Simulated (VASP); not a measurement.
Method: PBE GGA, VASP's PBE PAW potentials (set 64) (plane waves; VASP).

VASP input:

File KPOINTS:
```
Regular mesh
0
G
6 6 6
```

INCAR:
```
# general
SYSTEM  = ZnGeP2
PREC    = Accurate
ENCUT   = 500   # plane-wave cut-off (eV)
LREAL   = F
LASPH   = T

# electronic loop
EDIFF   = 1E-6   # SCF stop (eV)
NELM    = 100   # most electronic steps
ALGO    = Normal   # blocked Davidson
LMAXMIX = 4

# smearing
ISMEAR  = 0   # Gaussian
SIGMA   = 0.05   # width (eV)

# functional
GGA     = PE   # PBE

# ions
IBRION  = 2   # conjugate gradients
NSW     = 40   # most ionic steps
ISIF    = 3
EDIFFG  = -0.02   # ionic stop
PSTRESS = 450   # kbar

# output
LWAVE   = F
LCHARG  = F
```

POSCAR:
```
ZnGeP2
1
   -2.4853998492     2.4853998492     4.8910056769
    2.4853998492    -2.4853998492     4.8910056769
    2.4853998492     2.4853998492    -4.8910056769
Zn Ge P
2 2 4
Direct
  0.0000000000   0.0000000000   0.0000000000
  0.7500000000   0.2500000000   0.5000000000
  0.5000000000   0.5000000000   0.0000000000
  0.2500000000   0.7500000000   0.5000000000
  0.8750000000   0.8778604411   0.5028604411
  0.1221395589   0.6250000000   0.9971395589
  0.3750000000   0.3721395589   0.4971395589
  0.6278604411   0.1250000000   0.0028604411
```

POTCAR, in this order: Zn Ge_d P (PBE.64 set). Program: vasp_std.

The resulting files:

**OSZICAR**
```
       N       E                     dE             d eps       ncg     rms          rms(c)
DAV:   1     0.707454856916E+03    0.70745E+03   -0.32875E+04  3084   0.339E+03
DAV:   2     0.993903359995E+02   -0.60806E+03   -0.59151E+03  2580   0.835E+02
DAV:   3    -0.234813270770E+02   -0.12287E+03   -0.12062E+03  2782   0.219E+02
DAV:   4    -0.317676784508E+02   -0.82864E+01   -0.82379E+01  3113   0.628E+01
DAV:   5    -0.319685248240E+02   -0.20085E+00   -0.20057E+00  3077   0.106E+01    0.172E+01
DAV:   6    -0.301105596232E+02    0.18580E+01   -0.60826E+00  3286   0.576E+01    0.119E+01
DAV:   7    -0.299747484676E+02    0.13581E+00   -0.43409E+00  3276   0.163E+01    0.578E+00
DAV:   8    -0.299663926419E+02    0.83558E-02   -0.21951E-01  3114   0.332E+00    0.213E+00
DAV:   9    -0.299547138797E+02    0.11679E-01   -0.39259E-02  3452   0.141E+00    0.276E-01
DAV:  10    -0.299544463927E+02    0.26749E-03   -0.53204E-03  3050   0.575E-01    0.185E-01
DAV:  11    -0.299545093719E+02   -0.62979E-04   -0.44042E-04  3463   0.223E-01    0.919E-02
DAV:  12    -0.299545788394E+02   -0.69467E-04   -0.21651E-04  3099   0.182E-01    0.180E-02
DAV:  13    -0.299545812049E+02   -0.23656E-05   -0.54222E-05  2850   0.988E-02    0.115E-02
DAV:  14    -0.299545829544E+02   -0.17494E-05   -0.10026E-05  2640   0.197E-02    0.342E-03
DAV:  15    -0.299545831035E+02   -0.14909E-06   -0.92960E-07  1567   0.871E-03
   1 F= 0.39886045E+01 E0= 0.39886045E+01  d E =0.398860E+01
```

**OUTCAR**
```
------------------------ aborting loop because EDIFF is reached ----------------------------------------
  FORCE on cell =-STRESS in cart. coord.  units (eV):
  Direction    XX          YY          ZZ          XY          YZ          ZX
  --------------------------------------------------------------------------------------
  Total       33.9165099     33.9165099     33.8922774      0.0000000     -0.0000000      0.0000000
  in kB      449.6463212    449.6463212    449.3250607      0.0000000     -0.0000000      0.0000000
  external PRESSURE =      -0.4607656 kB  Pullay stress =     450.0000000 kB
  volume of cell :      120.85
      direct lattice vectors                 reciprocal lattice vectors
    -2.485399849  2.485399849  4.891005677     0.000000000  0.201174873  0.102228464
     2.485399849 -2.485399849  4.891005677     0.201174873  0.000000000  0.102228464
     2.485399849  2.485399849 -4.891005677     0.201174873  0.201174873  0.000000000
  FREE ENERGIE OF THE ION-ELECTRON SYSTEM (eV)
  ---------------------------------------------------
  free  energy   TOTEN  =       -29.9545831035 eV

  energy  without entropy=      -29.9545831035  energy(sigma->0) =      -29.95458310
  enthalpy is  TOTEN    =         3.9886045336 eV   P V=       33.9431876371

 reached required accuracy - stopping structural energy minimisation
```
(Selected blocks of OUTCAR.)

The compound is ZnGeP2 in the chalcopyrite structure. It was relaxed first under an external pressure of 45 GPa.
